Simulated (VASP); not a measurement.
Cost and result of VASP (PAW) for the lattice constant a of Cu3Au (L1_2). Static lattice. The cost counts the five points of the equation of state, with the same mesh and cut-off for every level. With PBE it took about 6 core-minutes. Times come from single runs on busy shared machines, so they are rough: good to a factor of about 2.

Unless said otherwise, spin-orbit coupling is left out, though it shifts the bands of the heavy elements here.

```csv
level,k-mesh,cut-off (eV),lattice constant a (Å),cost over PBE
PBEsol,8×8×8,520,3.719,within a factor of 2
PBE,8×8×8,520,3.787,reference
PBE-D3 (zero damping),8×8×8,520,3.724,within a factor of 2
vdW-DF-cx,8×8×8,520,3.732,within a factor of 2
vdW-DF2,8×8×8,520,?,within a factor of 2
r2SCAN,8×8×8,520,3.743,about 4 times
TPSS,8×8×8,520,3.746,about 4 times
SCAN,8×8×8,520,?,?
```

Q: What belongs in the gaps?

A: 
- vdW-DF2, lattice constant a (Å): 3.921
- SCAN, lattice constant a (Å): 3.718
- SCAN, cost over PBE: about 5 times

The compound is Cu3Au in the L1_2 structure.
